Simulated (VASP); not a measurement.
# Re in VASP: a series of runs

Runs on Re. Level: PBE. Tasks: single point.

All numbers are computed with VASP 6.6.1; they aren't measurements. Logs are shortened: lines on timing, memory, paths and dates and some standing lists are left out, and cuts for length are marked.

**1. The slab as given**

The cell holds a slab with vacuum, 1 atom: a = 2.657 Å, b = 2.657 Å, c = 14.000 Å, α = 90.00°, β = 90.00°, γ = 90.00°.

The cell was built by a generator and needn't be a form met in nature.

**2. Single point, PBE**

INCAR reads:

```
  PREC = Accurate
  ENCUT = 520
  EDIFF = 1E-6
  ISMEAR = -1
  SIGMA = 0.1
  LREAL = False
  LASPH = True
  NELM = 80
  ALGO = Normal
  ISIF = 2
  LWAVE = False
  LCHARG = False
  GGA = PE
  NBANDS = 10
```

KPOINTS reads:

```
Automatic mesh
0
Gamma
  7 7 1
```

POSCAR reads:

```
Re
1.0
    2.6565285600      0.0000000000      0.0000000000
    0.0000000000      2.6565285600      0.0000000000
    0.0000000000      0.0000000000     14.0000000000
Re
1
Direct
    0.0000000000      0.0000000000      0.5000000000
```

Potentials or basis: VASP PAW PBE potentials, release 64 (Re).

Started as:

```sh
> cat potpaw_PBE.64/Re/POTCAR > POTCAR
> mpirun -np 1 vasp_std > vasp.out
```

OUTCAR:

```text
PREC = Accurate
   ENCUT = 520
   EDIFF = 1E-6
   ISMEAR = -1
   LREAL = False
   LASPH = True
   NELM = 80
   ISIF = 2
   GGA = PE

 ion  position               nearest neighbor table
   1  0.000  0.000  0.500-

  LATTYP: Found a simple tetragonal cell.
 ALAT       =     2.6565285600
 C/A-ratio  =     5.2700355685

  Lattice vectors:

 A1 = (   2.6565285600,   0.0000000000,   0.0000000000)
 A2 = (   0.0000000000,   2.6565285600,   0.0000000000)
 A3 = (   0.0000000000,   0.0000000000,  14.0000000000)

Analysis of symmetry for initial positions (statically):
=====================================================================
 Subroutine PRICEL returns:
 Original cell was already a primitive cell.

 Routine SETGRP: Setting up the symmetry group for a
 simple tetragonal supercell.

 Subroutine GETGRP returns: Found 16 space group operations
 (whereof 16 operations were pure point group operations)
 out of a pool of 16 trial point group operations.

The static configuration has the point symmetry D_4h.

Analysis of symmetry for dynamics (positions and initial velocities):
=====================================================================
 Subroutine PRICEL returns:
 Original cell was already a primitive cell.

 Routine SETGRP: Setting up the symmetry group for a
 simple tetragonal supercell.

 Subroutine GETGRP returns: Found 16 space group operations
 (whereof 16 operations were pure point group operations)
 out of a pool of 16 trial point group operations.

The dynamic configuration has the point symmetry D_4h.

 Subroutine INISYM returns: Found 16 space group operations
 (whereof 16 operations are pure point group operations),
 and found     1 'primitive' translations

----------------------------------------------------------------------------------------

                                     Primitive cell

  volume of cell :      98.8000

  direct lattice vectors                    reciprocal lattice vectors
     2.656528560  0.000000000  0.000000000     0.376431112  0.000000000  0.000000000
     0.000000000  2.656528560  0.000000000     0.000000000  0.376431112  0.000000000
     0.000000000  0.000000000 14.000000000     0.000000000  0.000000000  0.071428571

  length of vectors
     2.656528560  2.656528560 14.000000000     0.376431112  0.376431112  0.071428571
[... 65 lines left out ...]
   LREAL  =      F    real-space projection
   EDIFFG = 0.1E-04   stopping-criterion for IOM
   NSW    =      0    number of steps for IOM
   IBRION =     -1    ionic relax: 0-MD 1-quasi-New 2-CG
   NFREE  =      0    steps in history (QN), initial steepest desc. (CG)
   ISIF   =      2    stress and relaxation
   ISYM   =      2    0-nonsym 1-usesym 2-fastsym
   POTIM  = 0.5000    time-step for ionic-motion
   TEBEG  =    0.0;   TEEND  =   0.0 temperature during run
   PSTRESS=    0.0 pullay stress
   NELECT =       7.0000    total number of electrons
   NUPDOWN=      -1.0000    fix difference up-down
   EMIN   =  10.00;   EMAX   =-10.00  energy-range for DOS
   EFERMI =   0.00;   METHOD = LEGACY
   ISMEAR =    -1;   SIGMA  =   0.10  broadening in eV -4-tet -1-fermi 0-gaus
   EFERMI_NEDOS =   21; number of points for ismear=-14 and -15
   IALGO  =     38    algorithm
   IMIX   =      4    mixing-type and parameters
     AMIX     =   0.40;   BMIX     =  1.00
     AMIX_MAG =   1.60;   BMIX_MAG =  1.00
  volume/ion in A,a.u.               =      98.80       666.74
  Fermi-wavevector in a.u.,A,eV,Ry     =   0.677416  1.280130  6.243603  0.458892
  Thomas-Fermi vector in A             =   1.755018
   LORBIT       =      0    0 simple, 1 ext, 2 COOP (PROOUT), +10 PAW based schemes
   GGA     = PE    functional components
   LHFCALC =     F    Hartree Fock is set to
   AEXX    =    0.0000 exact exchange contribution
   IVDW    =     0    specifies the selected vdW correction
   LEPSILON=     F    determine dielectric tensor
   LRPA    =     F    only Hartree local field effects (RPA)
 non-spin polarized calculation
  energy-cutoff  :      520.00
  volume of cell :       98.80
 maximum number of plane-waves:      2675
 NGX is ok and might be reduce to    20
   NGX =  9   NGY =  9   NGZ = 53

 number of electron       7.0000000 magnetization

 Free energy of the ion-electron system (eV)
  ---------------------------------------------------
  ext. energy  EPLUGINS =         0.00000000
  ---------------------------------------------------
  free energy    TOTEN  =        -9.01353941 eV

  energy without entropy =       -8.94741444  energy(sigma->0) =       -8.98047692

 E-fermi :  -3.4621     XC(G=0):  -3.5895

 val. band max:       -3.5601483532   @ k =   0.4286   0.0000   0.0000
 cond. band min:      -3.3664658467   @ k =   0.2857   0.2857   0.0000
 fundamental gap:      0.1936825065
 Fermi energy:        -3.4620613498

 k-point     1 :       0.0000    0.0000    0.0000
  band No.  band energies     occupation
      1      -9.8212      2.00000
      2      -7.5370      2.00000
      3      -4.9726      2.00000
      4      -2.3950      0.00005
      5      -1.5893      0.00000
      6      -1.5893      0.00000
      7      -0.0755      0.00000
      8       1.7026      0.00000
      9       2.6133      0.00000
     10       3.3969      0.00000
[... 105 lines left out ...]
 k-point    10 :       0.4286    0.4286    0.0000
  band No.  band energies     occupation
      1      -7.7574      2.00000
      2      -4.9971      2.00000
      3      -4.8540      2.00000
      4      -2.4604      0.00009
      5       0.4513      0.00000
      6       2.0873      0.00000
      7       5.2854      0.00000
      8       6.8750      0.00000
      9       8.1142      0.00000
     10       8.9871      0.00000

------------------------ aborting loop because EDIFF is reached ----------------------------------------

  FORCE on cell =-STRESS in cart. coord.  units (eV):
  Direction    XX          YY          ZZ          XY          YZ          ZX
  --------------------------------------------------------------------------------------
  -------------------------------------------------------------------------------------
  Total       -6.4231032     -6.4231032     -0.0115798      0.0000000     -0.0000000      0.0000000
  in kB     -104.1594004   -104.1594004     -0.1877830      0.0000000     -0.0000000      0.0000000
  external PRESSURE =     -69.5021946 kB  Pullay stress =       0.0000000 kB

 VOLUME and BASIS-vectors are now :
 -----------------------------------------------------------------------------
  energy-cutoff  :      520.00
  volume of cell :       98.80
      direct lattice vectors                 reciprocal lattice vectors
     2.656528560  0.000000000  0.000000000     0.376431112  0.000000000  0.000000000
     0.000000000  2.656528560  0.000000000     0.000000000  0.376431112  0.000000000
     0.000000000  0.000000000 14.000000000     0.000000000  0.000000000  0.071428571

 POSITION                                       TOTAL-FORCE (eV/Angst)
 -----------------------------------------------------------------------------------
      0.00000      0.00000      7.00000         0.000000      0.000000      0.000000
 -----------------------------------------------------------------------------------
    total drift:                               -0.000000     -0.000000      0.000000

  FREE ENERGIE OF THE ION-ELECTRON SYSTEM (eV)
  ---------------------------------------------------
  free  energy   TOTEN  =        -9.0135394095 eV

  energy  without entropy=       -8.9474144388  energy(sigma->0) =       -8.98047692
```

OSZICAR:

```text
N       E                     dE             d eps       ncg     rms          rms(c)
DAV:   1     0.118175039428E+02    0.11818E+02   -0.24576E+03   310   0.498E+02
DAV:   2    -0.877967081700E+01   -0.20597E+02   -0.19494E+02   302   0.106E+02
DAV:   3    -0.950394891944E+01   -0.72428E+00   -0.71473E+00   326   0.223E+01
DAV:   4    -0.952066748868E+01   -0.16719E-01   -0.16483E-01   318   0.207E+00
DAV:   5    -0.952090030815E+01   -0.23282E-03   -0.23265E-03   300   0.213E-01    0.144E+01
DAV:   6    -0.908166505596E+01    0.43924E+00   -0.11244E+00   326   0.203E+01    0.432E+00
DAV:   7    -0.901946419418E+01    0.62201E-01   -0.18214E-01   336   0.831E+00    0.604E-01
DAV:   8    -0.901385546297E+01    0.56087E-02   -0.45409E-03   270   0.746E-01    0.181E-01
DAV:   9    -0.901355201091E+01    0.30345E-03   -0.42708E-04   256   0.264E-01    0.525E-02
DAV:  10    -0.901350757986E+01    0.44431E-04   -0.39065E-05   256   0.895E-02    0.205E-02
DAV:  11    -0.901348054456E+01    0.27035E-04   -0.20104E-05   272   0.767E-02    0.114E-02
DAV:  12    -0.901349057281E+01   -0.10028E-04   -0.67889E-06   224   0.158E-02    0.502E-03
DAV:  13    -0.901350121233E+01   -0.10640E-04   -0.61932E-06   212   0.305E-02    0.213E-03
DAV:  14    -0.901351723677E+01   -0.16024E-04   -0.17465E-06   240   0.721E-03    0.153E-03
DAV:  15    -0.901352857199E+01   -0.11335E-04   -0.46431E-07   228   0.859E-03    0.715E-04
DAV:  16    -0.901353854821E+01   -0.99762E-05   -0.30217E-07   240   0.599E-03    0.145E-04
DAV:  17    -0.901353940954E+01   -0.86133E-06   -0.19982E-08   272   0.608E-04
   1 F= -.90135394E+01 E0= -.89804769E+01  d E =-.661250E-01
```

Wall time 8.6 s (1 thread of AMD EPYC 9R45 (Zen 5), shared host); peak memory 0.16 GiB.

Results:

- Free energy: -9.0135 eV
- Band gap on the k mesh: none (metal or under the smearing width)

**3. Single point, PBE, collinear spin, typed start**

This run uses another cell than the first one, of 94.60 Å³/atom, 0.957 times its volume.

INCAR reads:

```
ALGO     = Normal         # electronic algorithm
EDIFF    = 1E-7           # SCF threshold, eV
ENCUT    = 520            # plane-wave cutoff, eV
GGA      = PE             # functional
ISIF     = 2              # what is computed and relaxed
ISMEAR   = -1             # smearing method
ISPIN    = 2              # spin polarisation
LASPH    = True           # aspherical terms in the spheres
LCHARG   = False          # write CHGCAR
LMAXMIX  = 4              # l up to which the mixer works
LORBIT   = 11             # projections on sites
LREAL    = False          # projectors in reciprocal space
LWAVE    = False          # write WAVECAR
MAGMOM   = 1              # initial moments
NBANDS   = 14             # bands
NELM     = 150            # most SCF steps
PREC     = Accurate       # precision mode
SIGMA    = 0.1            # smearing width, eV
```

KPOINTS reads:

```
k-points
0
Gamma
  7 7 1
```

POSCAR reads:

```
Re
1.0
    2.5993922400      0.0000000000      0.0000000000
    0.0000000000      2.5993922400      0.0000000000
    0.0000000000      0.0000000000     14.0000000000
Re
1
Direct
    0.0000000000      0.0000000000      0.5000000000
```

Potentials or basis: VASP PAW PBE potentials, release 64 (Re).

Started as:

```sh
> cat potpaw_PBE.64/Re/POTCAR > POTCAR
> mpirun -np 1 vasp_std > vasp.out
```

Run time: 32 s. Hardware: 1 thread of AMD EPYC 9R45 (Zen 5), shared host; peak memory 0.2 GiB.

Results (log left out):

| Item | Value |
| --- | --- |
| Free energy | -9.2712 eV |
| Band gap on the k mesh | none (metal or under the smearing width) |
| Net moment | 0.27 μB per cell |
| Site moments | Re +0.21 μB |
| Valence electrons inside the program's atomic spheres | Re 5.63 |

Levels at points of the mesh, in eV from the Fermi level:
Spin up:
| k point | band 1 | band 2 | band 3 | band 4 | band 5 | band 6 | band 7 | band 8 | band 9 |
| --- | --- | --- | --- | --- | --- | --- | --- | --- | --- |
| (0.00, 0.00, 0.00) | -6.67 | -4.45 | -1.86 | 0.90 | 2.02 | 2.02 | 3.71 | 5.18 | 6.07 |
Spin down:
```tsv
k point	band 1	band 2	band 3	band 4	band 5	band 6	band 7
(0.00, 0.00, 0.00)	-6.62	-4.39	-1.45	1.07	2.15	2.15	3.79
```

The run has no spin-orbit coupling, so splittings on Re are missing.
